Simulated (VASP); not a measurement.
# ScHg (P1) in VASP: single point with PBEsol

Aim: the single point of ScHg with PBEsol.

All numbers are computed with VASP 6.6.1; they aren't measurements. Logs are shortened: lines on timing, memory, paths and dates and some standing lists are left out, and cuts for length are marked.

**1. The cell of the first run**

The typed cell holds 2 atoms: a = 4.023 Å, b = 3.978 Å, c = 4.067 Å, α = 61.82°, β = 60.20°, γ = 58.38°.

**2. Single point, PBEsol**

Input file POSCAR:

```
ScHg
1.0
    0.0303950000      2.8219370000      2.8673720000
    2.7459470000      0.0194910000      2.8782760000
    2.8318390000      2.9187330000     -0.0664010000
Sc Hg
1 1
Direct
    0.5564550000      0.5549110000      0.3965040000
    0.9641800000      0.0158560000      0.0156490000
```

Input file INCAR.step1:

```
SYSTEM = ScHg
ALGO = Normal
EDIFF = 1E-6
ENCUT = 400
GGA = PS
GGA_COMPAT = .FALSE.
ISIF = 2
ISMEAR = -1
LASPH = .TRUE.
LCHARG = .TRUE.
LMAXMIX = 4
LORBIT = 11
LREAL = .FALSE.
LWAVE = .FALSE.
NBANDS = 18
NEDOS = 2001
NELM = 120
PREC = Accurate
SIGMA = 0.1
```

Input file KPOINTS.step1:

```
k-points
0
G
  6 6 5
  0 0 0
```

Input file INCAR.step2:

```
SYSTEM = ScHg
ALGO = Normal
EDIFF = 1E-6
ENCUT = 400
GGA = PS
GGA_COMPAT = .FALSE.
ICHARG = 11
ISIF = 2
ISMEAR = -5
LASPH = .TRUE.
LCHARG = .FALSE.
LMAXMIX = 4
LORBIT = 11
LREAL = .FALSE.
LWAVE = .FALSE.
NBANDS = 18
NEDOS = 1001
NELM = 120
PREC = Accurate
SIGMA = 0.1
```

Input file KPOINTS.step2:

```
k-points
0
G
  9 9 8
  0 0 0
```

Potentials or basis: VASP PAW PBE potentials, release 64 (Sc_sv, Hg).

Command:

```bash
$ cat potpaw_PBE.64/Sc_sv/POTCAR potpaw_PBE.64/Hg/POTCAR > POTCAR
$ cp INCAR.step1 INCAR
$ cp KPOINTS.step1 KPOINTS
$ mpirun -np 1 vasp_std > vasp.out
$ cp INCAR.step2 INCAR
$ cp KPOINTS.step2 KPOINTS
$ mpirun -np 1 vasp_std > vasp.out
```

OUTCAR:

```text
SYSTEM = ScHg
   EDIFF = 1E-6
   ENCUT = 400
   GGA = PS
   ICHARG = 11
   ISIF = 2
   ISMEAR = -5
   LASPH = .TRUE.
   LORBIT = 11
   LREAL = .FALSE.
   NELM = 120
   PREC = Accurate

 ion  position               nearest neighbor table
   1  0.556  0.555  0.397-   2 2.53   2 2.57   2 2.80   2 2.99   2 3.03   2 3.30
   2  0.964  0.016  0.016-   1 2.53   1 2.57   1 2.80   1 2.99   1 3.03   1 3.30

  Warning from LATTYP: Got some problem with cell dimensions!
  Tried to take original basis but could not verify dimensions!
  LATTYP: Found a triclinic cell.
 ALAT       =     4.0231920753
 B/A-ratio  =     1.4224731811
 C/A-ratio  =     0.9887856533
 COS(alpha) =     0.0091506550
 COS(beta)  =     0.5243227165
 COS(gamma) =     0.6917347717

  Lattice vectors:

 A1 = (  -0.0303950000,  -2.8219370000,  -2.8673720000)
 A2 = (  -0.1162870000,  -5.7211790000,   0.0773050000)
 A3 = (  -2.7459470000,  -0.0194910000,  -2.8782760000)

Analysis of symmetry for initial positions (statically):
=====================================================================
 Subroutine PRICEL returns:
 Original cell was already a primitive cell.

 Routine SETGRP: Setting up the symmetry group for a
 triclinic supercell.

 Subroutine GETGRP returns: Found  1 space group operations
 (whereof  1 operations were pure point group operations)
 out of a pool of  2 trial point group operations.

The static configuration has the point symmetry C_1 .

Analysis of symmetry for dynamics (positions and initial velocities):
=====================================================================
 Subroutine PRICEL returns:
 Original cell was already a primitive cell.

 Routine SETGRP: Setting up the symmetry group for a
 triclinic supercell.

 Subroutine GETGRP returns: Found  1 space group operations
 (whereof  1 operations were pure point group operations)
 out of a pool of  2 trial point group operations.

The dynamic configuration has the point symmetry C_1 .

 Subroutine INISYM returns: Found  1 space group operations
 (whereof  1 operations are pure point group operations),
 and found     1 'primitive' translations

----------------------------------------------------------------------------------------

                                     Primitive cell

  volume of cell :      46.0831

[... 94 lines left out ...]
   IBRION =     -1    ionic relax: 0-MD 1-quasi-New 2-CG
   NFREE  =      0    steps in history (QN), initial steepest desc. (CG)
   ISIF   =      2    stress and relaxation
   ISYM   =      2    0-nonsym 1-usesym 2-fastsym
   POTIM  = 0.5000    time-step for ionic-motion
   TEBEG  =    0.0;   TEEND  =   0.0 temperature during run
   PSTRESS=    0.0 pullay stress
   NELECT =      23.0000    total number of electrons
   NUPDOWN=      -1.0000    fix difference up-down
   EMIN   =  10.00;   EMAX   =-10.00  energy-range for DOS
   EFERMI =   0.00;   METHOD = LEGACY
   ISMEAR =    -5;   SIGMA  =   0.10  broadening in eV -4-tet -1-fermi 0-gaus
   EFERMI_NEDOS =   21; number of points for ismear=-14 and -15
   IALGO  =     38    algorithm
   IMIX   =      4    mixing-type and parameters
     AMIX     =   0.40;   BMIX     =  1.00
     AMIX_MAG =   1.60;   BMIX_MAG =  1.00
  volume/ion in A,a.u.               =      23.04       155.49
  Fermi-wavevector in a.u.,A,eV,Ry     =   1.298585  2.453970 22.943815  1.686323
  Thomas-Fermi vector in A             =   2.429904
   LORBIT       =     11    0 simple, 1 ext, 2 COOP (PROOUT), +10 PAW based schemes
   GGA     = PS    functional components
   LHFCALC =     F    Hartree Fock is set to
   AEXX    =    0.0000 exact exchange contribution
   IVDW    =     0    specifies the selected vdW correction
   LEPSILON=     F    determine dielectric tensor
   LRPA    =     F    only Hartree local field effects (RPA)
 non-spin polarized calculation
 Fermi weights with tetrahedron method with Bloechl corrections
  energy-cutoff  :      400.00
  volume of cell :       46.08
 maximum number of plane-waves:       853
 NGX is ok and might be reduce to    28

 number of electron      23.0000000 magnetization

 Free energy of the ion-electron system (eV)
  ---------------------------------------------------
  ext. energy  EPLUGINS =         0.00000000
  ---------------------------------------------------
  free energy    TOTEN  =        -7.14502528 eV

  energy without entropy =       -7.14502528  energy(sigma->0) =       -7.14502528

 E-fermi :   3.6895     XC(G=0): -10.6444

 val. band max:        3.7643169666   @ k =   0.1111   0.1111   0.2500
 cond. band min:       3.6838491319   @ k =  -0.4444   0.4444   0.5000
 fundamental gap:     -0.0804678347
 Fermi energy:         3.6895123850

 k-point     1 :       0.0000    0.0000    0.0000
  band No.  band energies     occupation
      1     -46.0844      2.00000
      2     -24.8512      2.00000
      3     -24.8243      2.00000
      4     -24.7740      2.00000
      5      -4.4670      2.00000
      6      -4.4013      2.00000
[... 481 lines left out ...]
      5      -4.4034      2.00000
      6      -4.2475      2.00000
[... 10 lines left out ...]
     17      10.5810      0.00000
     18      11.4980      0.00000

 [... further k-points ...]

------------------------ aborting loop because EDIFF is reached ----------------------------------------

  FORCE on cell =-STRESS in cart. coord.  units (eV):
  Direction    XX          YY          ZZ          XY          YZ          ZX
  --------------------------------------------------------------------------------------
  -------------------------------------------------------------------------------------
  Total        2.7684964     -0.2394819      2.9225819     -0.0022816      0.1674948      0.8837569
  in kB       96.2527830     -8.3261063    101.6098995     -0.0793242      5.8233215     30.7257268
  external PRESSURE =      63.1788587 kB  Pullay stress =       0.0000000 kB

 VOLUME and BASIS-vectors are now :
 -----------------------------------------------------------------------------
  energy-cutoff  :      400.00
  volume of cell :       46.08
      direct lattice vectors                 reciprocal lattice vectors
     0.030395000  2.821937000  2.867372000    -0.182327616  0.180828898  0.172720557
     2.745947000  0.019491000  2.878276000     0.185675037 -0.176246004  0.171485084
     2.831839000  2.918733000 -0.066401000     0.175041038  0.168959426 -0.168137664

 POSITION                                       TOTAL-FORCE (eV/Angst)
 -----------------------------------------------------------------------------------
      2.66351      2.73839      3.16642         1.298034      0.297637     -1.536921
      0.11716      2.76684      2.80926        -1.298034     -0.297637      1.536921
 -----------------------------------------------------------------------------------
    total drift:                               -0.001525     -0.000949      0.001814

  FREE ENERGIE OF THE ION-ELECTRON SYSTEM (eV)
  ---------------------------------------------------
  free  energy   TOTEN  =        -7.1450252825 eV

  energy  without entropy=       -7.1450252825  energy(sigma->0) =       -7.14502528

 total charge

# of ion       s       p       d       tot
------------------------------------------
    1        2.222   6.141   1.064   9.427
    2        1.002   0.499   9.217  10.719
--------------------------------------------------
tot          3.225   6.640  10.281  20.145
```

OUTCAR.step1:

```text
SYSTEM = ScHg
   EDIFF = 1E-6
   ENCUT = 400
   GGA = PS
   ISIF = 2
   ISMEAR = -1
   LASPH = .TRUE.
   LORBIT = 11
[... 735 lines left out ...]
    total drift:                                0.000226      0.000029     -0.000381

  FREE ENERGIE OF THE ION-ELECTRON SYSTEM (eV)
  ---------------------------------------------------
  free  energy   TOTEN  =        -7.1758211013 eV

  energy  without entropy=       -7.1108047638  energy(sigma->0) =       -7.14331293

 total charge

# of ion       s       p       d       tot
------------------------------------------
    1        2.222   6.140   1.070   9.433
    2        1.001   0.498   9.217  10.716
--------------------------------------------------
tot          3.223   6.639  10.287  20.149
```

OSZICAR.step1:

```text
N       E                     dE             d eps       ncg     rms          rms(c)
DAV:   1     0.222935177078E+03    0.22294E+03   -0.10373E+04  3352   0.107E+03
DAV:   2     0.112268634375E+01   -0.22181E+03   -0.21740E+03  3424   0.381E+02
DAV:   3    -0.805721309094E+01   -0.91799E+01   -0.90106E+01  4398   0.937E+01
DAV:   4    -0.820696013189E+01   -0.14975E+00   -0.14927E+00  4562   0.115E+01
DAV:   5    -0.820893286701E+01   -0.19727E-02   -0.19726E-02  4258   0.118E+00    0.772E+00
DAV:   6    -0.727895717032E+01    0.92998E+00   -0.19361E+00  4338   0.161E+01    0.288E+00
DAV:   7    -0.718566913644E+01    0.93288E-01   -0.30219E-01  4398   0.506E+00    0.148E+00
DAV:   8    -0.717661053878E+01    0.90586E-02   -0.17298E-02  3984   0.156E+00    0.350E-01
DAV:   9    -0.717585716920E+01    0.75337E-03   -0.28219E-03  4820   0.525E-01    0.688E-02
DAV:  10    -0.717583582601E+01    0.21343E-04   -0.67008E-04  4288   0.315E-01    0.464E-02
DAV:  11    -0.717582109930E+01    0.14727E-04   -0.11501E-04  4280   0.123E-01    0.133E-02
DAV:  12    -0.717582110129E+01   -0.19877E-08   -0.76273E-06  4046   0.294E-02
   1 F= -.71758211E+01 E0= -.71433129E+01  d E =-.650163E-01
```

Run time: 2.3 min. Hardware: 1 thread of Intel Xeon 8481C, shared host; peak memory 0.31 GiB.

What came out:

```
Valence electrons inside the program's atomic spheres : Sc 9.43; Hg 10.72
```

Levels at points of the mesh, in eV from the Fermi level:
```tsv
k point	band 9	band 10	band 11	band 12	band 13	band 14	band 15	band 16
(0.00, 0.00, 0.00)	-7.94	-7.81	0.94	1.32	1.56	1.95	2.34	6.67
(0.00, 0.00, 0.50)	-7.58	-5.13	-3.11	0.11	0.24	1.98	2.13	2.59
```

Caveat: the k points lie up to 0.37 Å⁻¹ apart; the PAW data sets were made with another functional, which shifts forces and pressure a little; spin-orbit coupling is left out, which moves the levels of the heavy elements.
